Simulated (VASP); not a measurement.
# NbIr3 (Pm-3m) in VASP: further runs

Runs on NbIr3. Level: r2SCAN. Tasks: single point.

All numbers are computed with VASP 6.6.1; they aren't measurements. Logs are shortened: lines on timing, memory, paths and dates and some standing lists are left out, and cuts for length are marked.

### Step 1. Starting point

It takes space group Pm-3m (No. 221, cubic). Conventional cell: a = 3.948 Å, b = 3.948 Å, c = 3.948 Å, α = 90.00°, β = 90.00°, γ = 90.00°. Around Nb (site symmetry m-3m) lie 12 Ir at 2.79 Å. Around Ir (site symmetry 4/mmm) lie 4 Nb at 2.79 Å and 8 Ir at 2.79 Å.

The cell was built by a generator and needn't be a form met in nature.

### Step 2. Single point, r2SCAN

POSCAR reads:

```
NbIr3
1.0
    3.9477751200      0.0000000000      0.0000000000
    0.0000000000      3.9477751200      0.0000000000
    0.0000000000      0.0000000000      3.9477751200
Nb Ir
1 3
Direct
    0.0000000000      0.0000000000      0.0000000000
    0.0000000000      0.5000000000      0.5000000000
    0.5000000000      0.0000000000      0.5000000000
    0.5000000000      0.5000000000      0.0000000000
```

INCAR.step1 reads:

```
SYSTEM = NbIr3
PREC = Accurate
ENCUT = 520
ISMEAR = -1
SIGMA = 0.1
LREAL = .FALSE.
LASPH = .TRUE.
NELM = 100
NBANDS = 28
GGA = PE
ALGO = Normal
EDIFF = 1E-4
LWAVE = .TRUE.
LCHARG = .FALSE.
```

INCAR.step2 reads:

```
SYSTEM = NbIr3
PREC = Accurate
ENCUT = 520
EDIFF = 1E-6
ISMEAR = -1
SIGMA = 0.1
LREAL = .FALSE.
LASPH = .TRUE.
NELM = 100
ALGO = Normal
ISIF = 2
LWAVE = .FALSE.
LCHARG = .FALSE.
METAGGA = R2SCAN
LMIXTAU = .TRUE.
NBANDS = 28
ISTART = 1
```

KPOINTS reads:

```
Automatic mesh
0
G
  5 5 5
  0 0 0
```

Potentials or basis: VASP PAW PBE potentials, release 64 (Nb_sv, Ir).

Run with:

```
> cat potpaw_PBE.64/Nb_sv/POTCAR potpaw_PBE.64/Ir/POTCAR > POTCAR
> cp INCAR.step1 INCAR
> mpirun -np 1 vasp_std > vasp.out
> cp INCAR.step2 INCAR
> mpirun -np 1 vasp_std > vasp.out
```

OUTCAR:

```text
SYSTEM = NbIr3
   PREC = Accurate
   ENCUT = 520
   EDIFF = 1E-6
   ISMEAR = -1
   LREAL = .FALSE.
   LASPH = .TRUE.
   NELM = 100
   ISIF = 2
   METAGGA = R2SCAN
   ISTART = 1

 ion  position               nearest neighbor table
   1  0.000  0.000  0.000-   2 2.79   3 2.79   4 2.79   2 2.79   3 2.79   2 2.79   4 2.79   2 2.79
                             3 2.79   4 2.79   3 2.79   4 2.79
   2  0.000  0.500  0.500-   1 2.79   3 2.79   4 2.79   1 2.79   4 2.79   1 2.79   3 2.79   1 2.79
                             3 2.79   4 2.79   4 2.79   3 2.79
   3  0.500  0.000  0.500-   1 2.79   2 2.79   4 2.79   1 2.79   4 2.79   2 2.79   4 2.79   4 2.79
                             1 2.79   2 2.79   1 2.79   2 2.79
   4  0.500  0.500  0.000-   1 2.79   2 2.79   3 2.79   2 2.79   3 2.79   1 2.79   3 2.79   3 2.79
                             1 2.79   2 2.79   2 2.79   1 2.79

  LATTYP: Found a simple cubic cell.
 ALAT       =     3.9477751200

  Lattice vectors:

 A1 = (   3.9477751200,   0.0000000000,   0.0000000000)
 A2 = (   0.0000000000,   3.9477751200,   0.0000000000)
 A3 = (   0.0000000000,   0.0000000000,   3.9477751200)

Analysis of symmetry for initial positions (statically):
=====================================================================
 Subroutine PRICEL returns:
 Original cell was already a primitive cell.

 Routine SETGRP: Setting up the symmetry group for a
 simple cubic supercell.

 Subroutine GETGRP returns: Found 48 space group operations
 (whereof 48 operations were pure point group operations)
 out of a pool of 48 trial point group operations.

The static configuration has the point symmetry O_h .

Analysis of symmetry for dynamics (positions and initial velocities):
=====================================================================
 Subroutine PRICEL returns:
 Original cell was already a primitive cell.

 Routine SETGRP: Setting up the symmetry group for a
 simple cubic supercell.

 Subroutine GETGRP returns: Found 48 space group operations
 (whereof 48 operations were pure point group operations)
 out of a pool of 48 trial point group operations.

The dynamic configuration has the point symmetry O_h .

 Subroutine INISYM returns: Found 48 space group operations
 (whereof 48 operations are pure point group operations),
 and found     1 'primitive' translations

[... 82 lines left out ...]
   NELM   =    100;   NELMIN=  2; NELMDL=  0     # of ELM steps
   EDIFF  = 0.1E-05   stopping-criterion for ELM
   LREAL  =      F    real-space projection
   EDIFFG = 0.1E-04   stopping-criterion for IOM
   NSW    =      0    number of steps for IOM
   IBRION =     -1    ionic relax: 0-MD 1-quasi-New 2-CG
   NFREE  =      0    steps in history (QN), initial steepest desc. (CG)
   ISIF   =      2    stress and relaxation
   ISYM   =      2    0-nonsym 1-usesym 2-fastsym
   POTIM  = 0.5000    time-step for ionic-motion
   TEBEG  =    0.0;   TEEND  =   0.0 temperature during run
   PSTRESS=    0.0 pullay stress
   NELECT =      40.0000    total number of electrons
   NUPDOWN=      -1.0000    fix difference up-down
   EMIN   =  10.00;   EMAX   =-10.00  energy-range for DOS
   EFERMI =   0.00;   METHOD = LEGACY
   ISMEAR =    -1;   SIGMA  =   0.10  broadening in eV -4-tet -1-fermi 0-gaus
   EFERMI_NEDOS =   21; number of points for ismear=-14 and -15
   IALGO  =     38    algorithm
   IMIX   =      4    mixing-type and parameters
     AMIX     =   0.40;   BMIX     =  1.00
     AMIX_MAG =   1.60;   BMIX_MAG =  1.00
  volume/ion in A,a.u.               =      15.38       103.80
  Fermi-wavevector in a.u.,A,eV,Ry     =   1.418216  2.680040 27.365901  2.011337
  Thomas-Fermi vector in A             =   2.539365
   LORBIT       =      0    0 simple, 1 ext, 2 COOP (PROOUT), +10 PAW based schemes
   METAGGA = R2SCAN    functional components
   LHFCALC =     F    Hartree Fock is set to
   AEXX    =    0.0000 exact exchange contribution
   IVDW    =     0    specifies the selected vdW correction
   LEPSILON=     F    determine dielectric tensor
   LRPA    =     F    only Hartree local field effects (RPA)
 non-spin polarized calculation
  energy-cutoff  :      520.00
  volume of cell :       61.53
 maximum number of plane-waves:      1679
 NGX is ok and might be reduce to    30
   NGX = 15   NGY = 15   NGZ = 15

 number of electron      40.0000005 magnetization

 Free energy of the ion-electron system (eV)
  ---------------------------------------------------
  ext. energy  EPLUGINS =         0.00000000
  ---------------------------------------------------
  free energy    TOTEN  =      -184.64348272 eV

  energy without entropy =     -184.58010328  energy(sigma->0) =     -184.61179300

 E-fermi :  10.2025     XC(G=0): -14.7198

 val. band max:       10.0963514792   @ k =   0.2000   0.2000   0.0000
 cond. band min:      10.3218699457   @ k =   0.4000   0.2000   0.0000
 fundamental gap:      0.2255184665
 Fermi energy:        10.2024902410

 k-point     1 :       0.0000    0.0000    0.0000
  band No.  band energies     occupation
      1     -47.3785      2.00000
      2     -22.6774      2.00000
      3     -22.6774      2.00000
      4     -22.6774      2.00000
      5       0.1732      2.00000
      6       3.1235      2.00000
[... 299 lines left out ...]
     27      13.8276      0.00000
     28      13.8276      0.00000

------------------------ aborting loop because EDIFF is reached ----------------------------------------

  FORCE on cell =-STRESS in cart. coord.  units (eV):
  Direction    XX          YY          ZZ          XY          YZ          ZX
  --------------------------------------------------------------------------------------
  -------------------------------------------------------------------------------------
  Total       -3.9047049     -3.9047049     -3.9047049     -0.0000000      0.0000000     -0.0000000
  in kB     -101.6814159   -101.6814159   -101.6814159     -0.0000000      0.0000000     -0.0000000
  external PRESSURE =    -101.6814159 kB  Pullay stress =       0.0000000 kB

 VOLUME and BASIS-vectors are now :
 -----------------------------------------------------------------------------
  energy-cutoff  :      520.00
  volume of cell :       61.53
      direct lattice vectors                 reciprocal lattice vectors
     3.947775120  0.000000000  0.000000000     0.253307235  0.000000000  0.000000000
     0.000000000  3.947775120  0.000000000     0.000000000  0.253307235  0.000000000
     0.000000000  0.000000000  3.947775120     0.000000000  0.000000000  0.253307235

 POSITION                                       TOTAL-FORCE (eV/Angst)
 -----------------------------------------------------------------------------------
      0.00000      0.00000      0.00000         0.000000      0.000000      0.000000
      0.00000      1.97389      1.97389         0.000000      0.000000      0.000000
      1.97389      0.00000      1.97389         0.000000      0.000000      0.000000
      1.97389      1.97389      0.00000         0.000000      0.000000      0.000000
 -----------------------------------------------------------------------------------
    total drift:                                0.000000      0.000000     -0.000000

  FREE ENERGIE OF THE ION-ELECTRON SYSTEM (eV)
  ---------------------------------------------------
  free  energy   TOTEN  =      -184.6434827188 eV

  energy  without entropy=     -184.5801032803  energy(sigma->0) =     -184.61179300
```

OSZICAR.step1:

```text
N       E                     dE             d eps       ncg     rms          rms(c)
DAV:   1     0.443726443691E+03    0.44373E+03   -0.19008E+04   560   0.145E+03
DAV:   2    -0.160485876429E+02   -0.45978E+03   -0.44237E+03   568   0.483E+02
DAV:   3    -0.402177934832E+02   -0.24169E+02   -0.22547E+02   808   0.111E+02
DAV:   4    -0.416386353831E+02   -0.14208E+01   -0.13989E+01   808   0.260E+01
DAV:   5    -0.417119395023E+02   -0.73304E-01   -0.73114E-01   884   0.487E+00    0.214E+01
DAV:   6    -0.396131106906E+02    0.20988E+01   -0.35350E+00   760   0.173E+01    0.728E+00
DAV:   7    -0.392792547707E+02    0.33386E+00   -0.12783E+00   904   0.928E+00    0.212E+00
DAV:   8    -0.392684451766E+02    0.10810E-01   -0.39760E-02   784   0.170E+00    0.166E+00
DAV:   9    -0.392597739006E+02    0.86713E-02   -0.11794E-02   640   0.973E-01    0.595E-01
DAV:  10    -0.392584824172E+02    0.12915E-02   -0.56324E-03   860   0.578E-01    0.457E-02
DAV:  11    -0.392584943021E+02   -0.11885E-04   -0.29726E-04   520   0.149E-01
   1 F= -.39258494E+02 E0= -.39221333E+02  d E =-.743232E-01
```

Wall time 52 s (1 thread of AMD EPYC 9R14 (Zen 4), shared host); peak memory 0.15 GiB.

Results:

```
Free energy            : -184.6435 eV
Pressure               : -10.2 GPa
Band gap on the k mesh : none (metal or under the smearing width)
```

Levels at points of the mesh, in eV from the Fermi level:
```
           k point  band 16  band 17  band 18  band 19  band 20  band 21  band 22  band 23  band 24  band 25
(0.00, 0.00, 0.00)    -0.61     0.86     1.53     1.53     1.53     2.37     2.37     2.37     2.87     2.87
```

Caveat: the PAW data sets were made with another functional, which shifts forces and pressure a little. The run has no spin-orbit coupling, so splittings on Ir are missing.

### Step 3. Single point, r2SCAN, non-collinear spin, zero start, spin-orbit coupling

POSCAR is that of step 2.

INCAR.step1 reads:

```
SYSTEM = NbIr3
PREC = Accurate
ENCUT = 520
ISMEAR = -1
SIGMA = 0.1
LREAL = .False.
LASPH = .True.
NELM = 150
MAGMOM = 0 0 0 0 0 0 0 0 0 0 0 0
LSORBIT = .True.
GGA_COMPAT = .False.
LMAXMIX = 4
NBANDS = 54
GGA = PE
ALGO = Normal
EDIFF = 1E-4
LWAVE = .True.
LCHARG = .False.
```

INCAR.step2 reads:

```
SYSTEM = NbIr3
PREC = Accurate
ENCUT = 520
EDIFF = 1E-7
ISMEAR = -1
SIGMA = 0.1
LREAL = .False.
LASPH = .True.
NELM = 150
ALGO = Normal
ISIF = 2
LWAVE = .False.
LCHARG = .False.
MAGMOM = 0 0 0 0 0 0 0 0 0 0 0 0
LORBIT = 11
LSORBIT = .True.
GGA_COMPAT = .False.
LORBMOM = .True.
LMAXMIX = 4
METAGGA = R2SCAN
LMIXTAU = .True.
NBANDS = 54
ISTART = 1
```

KPOINTS reads:

```
regular mesh
0
Gamma
  5 5 5
  0 0 0
```

Potentials or basis: VASP PAW PBE potentials, release 64 (Nb_sv, Ir).

Run with:

```
> cat potpaw_PBE.64/Nb_sv/POTCAR potpaw_PBE.64/Ir/POTCAR > POTCAR
> cp INCAR.step1 INCAR
> mpirun -np 1 vasp_ncl > vasp.out
> cp INCAR.step2 INCAR
> mpirun -np 1 vasp_ncl > vasp.out
```

Wall time 4.7 min (1 thread of AMD EPYC 9R14 (Zen 4), shared host); peak memory 0.32 GiB.

It converged, with:

```
Free energy                                           : -185.8259 eV
Pressure                                              : -9.7 GPa
Net moment                                            : 0.00 μB per cell
Valence electrons inside the program's atomic spheres : Nb 10.48; Ir 8.34
```

Moments on the atoms (μB; x, y, z):
```
Nb  0.00 0.00 0.00
Ir  0.00 0.00 0.00
Ir  0.00 0.00 0.00
Ir  0.00 0.00 0.00
```

Caveat: the PAW data sets were made with another functional, which shifts forces and pressure a little.
